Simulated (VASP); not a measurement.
```yaml
crystal:
  lattice:
    - [2.95847, 0.00000, 0.00000]
    - [-1.47924, 2.56211, 0.00000]
    - [0.00000, 0.00000, 5.88593]
  atoms:
    - { symbol: Cd, position: [0.34081, 0.65376, 0.24066] }
    - { symbol: Cd, position: [0.65919, 0.34624, 0.75934] }
```

These are PBE GGA, VASP's PBE PAW potentials (set 64) (plane waves; VASP) values and carry that method's errors. Run with 300 eV cut-off, 9×9×4 Γ-centred mesh, Fermi-Dirac smearing of 0.10 eV, potentials Cd.

At this cut-off the stress carries a Pulay error, which pulls relaxed volumes low.

Task: Predict the energy per atom (σ→0), pressure, largest force.

Result: 
| Item | Result |
|---|---|
| energy per atom (σ→0) | -0.733 eV/atom |
| pressure | 2.47 GPa |
| largest force | 0.188 eV/Å |

The structure comes from a computed database's Cd entry; how it stands against other phases isn't given here. The cell was not relaxed at this level, atoms are displaced from their ideal sites.
